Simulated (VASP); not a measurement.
Input:

```xyz
1
Lattice="0.0000 2.6857 2.7388 2.7998 0.0000 2.7388 2.7998 2.6857 0.0000" Properties=species:S:1:pos:R:3 pbc="T T T"
Yb     0.0000     0.0000     0.0000
```

The numbers are results of PBE GGA, VASP's PBE PAW potentials (set 64) (plane waves; VASP), not measurements. Run with 400 eV cut-off, 10×10×10 Γ-centred mesh, first-order Methfessel-Paxton smearing of 0.10 eV, potentials Yb_2.

The 4f electrons are frozen in the core of the lanthanide potential, so 4f levels, which can set the real gap, and their magnetism are missing.

Task: Estimate the energy per atom (σ→0), band gap (on the k-mesh) with the smallest direct gap where there is one.

Result: 
The band gap (on the k-mesh) comes out as none (metal, semimetal or under 0.01 eV). The energy per atom (σ→0) comes out as -1.462 eV/atom.

The compound is Yb in the fcc structure. The cell was not relaxed at this level, and the lattice is slightly strained from cubic to orthorhombic (Fmmm).
